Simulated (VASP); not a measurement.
A 62-atom supercell of GaAs (zinc blende) holds Ga vacancy with a neighbouring As vacancy in charge state +2. Two spin states are compared, each at its own fixed PBE geometry: one without spin polarisation (closed shell, 0 μB) and one with the total moment held at 2 μB. The energies are single points from HSE06 screened hybrid, VASP's PBE PAW potentials (set 64) (plane waves; VASP). Run with PREC = Normal, LREAL = Auto, ISYM = 0, NELECT = 246.0, EDIFF = 1E-5, 400 eV cut-off, 1×1×1 Γ-centred mesh, Gaussian smearing of 0.050 eV, potentials Ga As.

The cell is charged, with a uniform compensating background. The supercell is sampled at Γ alone, which is coarse: total energies, pressure and levels can be off, energies of defects by several tenths of an eV.

Q: Which of these two spin states lies lower in this cell at Γ, and by how much?

A: The state with 2 μB lies lower, by 0.18 eV. This is within the possible error of the Γ-only sampling, so the order isn't settled for an isolated defect. An open-shell state with zero total moment wasn't tried.

The cell is a supercell with a defect, built from GaAs (zinc blende). The atoms' positions come from PBE and weren't relaxed further with HSE06.
